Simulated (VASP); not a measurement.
**LaSb (strained zincblende): one r²SCAN single-point calculation in two programs**

```xyz
2
Lattice="0.0975 3.7344 3.7344 3.7344 0.0975 3.7344 3.7344 3.7344 0.0975" Properties=species:S:1:pos:R:3 pbc="T T T"
La    0.0192    0.0192    0.0192
Sb    1.8724    1.8724    1.8724
```

The two codes use different PAW datasets and cutoffs. VASP's cell holds 16 valence electrons and the unnamed code's 26. The unnamed code's stress includes a Pulay correction; VASP's doesn't.

Cutoffs: 520 eV in VASP, 500 eV in the unnamed code. k meshes: 6×6×6 and 6×6×6.

```
                               VASP   unnamed
gap between bands v and c   1.55 eV   1.55 eV
         least direct gap   1.57 eV   1.57 eV
                 pressure  -1.3 GPa  -1.3 GPa
```

Band v is the last that the valence electrons fill when counted band by band, and c is the next. Levels in eV from the top of v, the unnamed code:

```csv
point,v−1,v,c,c+1
Γ,-0.83,-0.83,1.96,2.49
X,-0.08,0.00,1.63,2.37
K,-0.42,-0.22,1.62,2.41
L,-0.61,-0.57,2.32,2.39
W,-0.89,-0.02,1.55,2.36
```

VASP:

```tsv
point	v−1	v	c	c+1
Γ	-0.83	-0.83	1.99	2.54
X	-0.08	0.00	1.62	2.41
K	-0.42	-0.22	1.62	2.45
L	-0.61	-0.57	2.36	2.43
W	-0.89	-0.02	1.55	2.39
```

Timing: the r2SCAN single point behind this (2 atoms in its input) took 1.9 min (wall time) on one MPI rank of Intel Xeon 6975P-C. The command was `mpirun -np 1 vasp_std`. The host was shared with other jobs, which can slow a run.
